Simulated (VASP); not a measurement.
Input of a VASP 6.6.1 run:

Contents of INCAR:

```
SYSTEM = Cs4TlHgSe4
PREC     = Accurate       ! precision mode
ENCUT    = 520            ! plane-wave cutoff, eV
EDIFF    = 1E-6           ! SCF threshold, eV
ISMEAR   = -1             ! smearing method
SIGMA    = 0.05           ! smearing width, eV
LREAL    = .FALSE.        ! projectors in reciprocal space
LASPH    = .TRUE.         ! aspherical terms in the spheres
NELM     = 60             ! most SCF steps
ALGO     = Fast           ! electronic algorithm
ISIF     = 2              ! what is computed and relaxed
LWAVE    = .FALSE.        ! write WAVECAR
LCHARG   = .TRUE.         ! write CHGCAR
GGA      = PE             ! functional
LELF     = .TRUE.         ! ELF
LVHAR    = .TRUE.       
NBANDS   = 54             ! bands
```

KPOINTS

```
Automatic mesh
0
G
  2 2 3
  0 0 0
```

The input POSCAR:

```
Cs4TlHgSe4
1.0
    8.2656980000     -0.0804080000     -0.0841080000
   -0.1014840000     10.0548200000     -0.1802250000
   -0.0484130000     -0.0821940000      4.5278340000
Hg Tl Cs Se
1 1 4 4
Direct
    0.4981980792      0.4960600313      0.9962553537
    0.0076304572      0.9868987372     -0.0013917013
    0.4022898381      0.8351324441      0.5037847100
    0.5905410602      0.1807488026      0.5445221005
    0.8873744621      0.6695252659      0.4952433067
    0.1011765460      0.3359526806      0.4901979244
    0.2307202049      0.5983418602      1.0050484573
    0.7550745012      0.3995985481      0.0402151348
    0.7073323340      0.9020372259     -0.0024970070
    0.2907724845      0.1040048669     -0.0182035010
```

Potentials or basis: VASP PAW PBE potentials, release 64 (Hg, Tl_d, Cs_sv, Se).

Command:

```console
$ cat potpaw_PBE.64/Hg/POTCAR potpaw_PBE.64/Tl_d/POTCAR potpaw_PBE.64/Cs_sv/POTCAR potpaw_PBE.64/Se/POTCAR > POTCAR
$ mpirun -np 1 vasp_std > vasp.out
```

Problem. Predict the pressure.

Solution. 3.6 GPa.

Problem. What does it give for the largest force?

Solution. 1.436 eV/Å.

Problem. Predict the band gap on the k mesh.

Solution. None (metal or under the smearing width).

Stress tensor (GPa, compression positive):
```
4.57 0.44 0.25
0.44 3.08 0.53
0.25 0.53 3.23
```

Caveat: the k mesh is coarse (spacing up to 0.46 Å⁻¹), so the values aren't converged. Spin-orbit coupling is left out, which matters for the levels of Cs, Hg, Tl.

Time and hardware: the PBE single point behind this (10 atoms in its input) needed 2.8 min (wall time) on one MPI rank of AMD EPYC 9R45 (Zen 5). The host was shared with other jobs, which can slow a run.
